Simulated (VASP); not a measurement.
All values below come from r2SCAN meta-GGA, VASP's PBE PAW potentials (set 64) (plane waves; VASP 6.6.1).

VASP input:

KPOINTS_OPT:
```
k-points along high-symmetry lines
10
Line-mode
Reciprocal
  0.000000   0.000000   0.000000 ! GAMMA
  0.500000   0.000000   0.500000 ! X

  0.500000   0.000000   0.500000 ! X
  0.625000   0.250000   0.625000 ! U

  0.375000   0.375000   0.750000 ! K
  0.000000   0.000000   0.000000 ! GAMMA

  0.000000   0.000000   0.000000 ! GAMMA
  0.500000   0.500000   0.500000 ! L

  0.500000   0.500000   0.500000 ! L
  0.500000   0.250000   0.750000 ! W

  0.500000   0.250000   0.750000 ! W
  0.500000   0.000000   0.500000 ! X
```

**KPOINTS**
```
Automatic mesh
0
Gamma
16 16 16
0 0 0
```

INCAR:
```
SYSTEM = TaC
PREC = Accurate
ENCUT = 520
EDIFF = 1E-7
NELM = 100
ALGO = Normal
LREAL = .FALSE.
LASPH = .TRUE.
ISMEAR = -5
METAGGA = R2SCAN
LMIXTAU = .TRUE.
LMAXMIX = 6
LWAVE = .FALSE.
LCHARG = .FALSE.
LORBIT = 11
NEDOS = 601
ISIF = 2
```

### POSCAR
```
TaC
1
    0.0000000000     2.2337755939     2.2337755939
    2.2337755939    -0.0000000000     2.2337755939
    2.2337755939     2.2337755939     0.0000000000
Ta C
1 1
Direct
  0.0000000000   0.0000000000   0.0000000000
  0.5000000000   0.5000000000   0.5000000000
```

POTCAR, in this order: Ta_pv C (PBE.64 set). Program: vasp_std.

Unless said otherwise, spin-orbit coupling is left out, though it shifts the bands of the heavy elements here.

**Question.** What does the run give for the energy per atom (σ→0), band gap (over mesh and band path)?

**Answer.** 
- energy per atom (σ→0): -29.929 eV/atom
- band gap (over mesh and band path): none (metal, semimetal or under 0.01 eV)

File OSZICAR:
```
...
DAV:  17    -0.598571762403E+02   -0.19868E-05   -0.19174E-07  2825   0.461E-03    0.900E-04
DAV:  18    -0.598571754019E+02    0.83842E-06   -0.31857E-08  1667   0.238E-03    0.244E-04
DAV:  19    -0.598571755104E+02   -0.10856E-06   -0.50001E-09  1661   0.103E-03    0.235E-04
DAV:  20    -0.598571751195E+02    0.39091E-06   -0.14835E-08  1649   0.787E-04    0.241E-04
DAV:  21    -0.598571752367E+02   -0.11717E-06   -0.15131E-09  1637   0.512E-04    0.247E-05
DAV:  22    -0.598571752244E+02    0.12235E-07   -0.28828E-10  1631   0.178E-04
   1 F= -.59857175E+02 E0= -.59857175E+02  d E =0.000000E+00
       N       E                     dE             ncg
```

The compound is TaC in the rock salt structure. It was relaxed first. The electron count is odd and the run is not spin-polarised, which forces a metal.
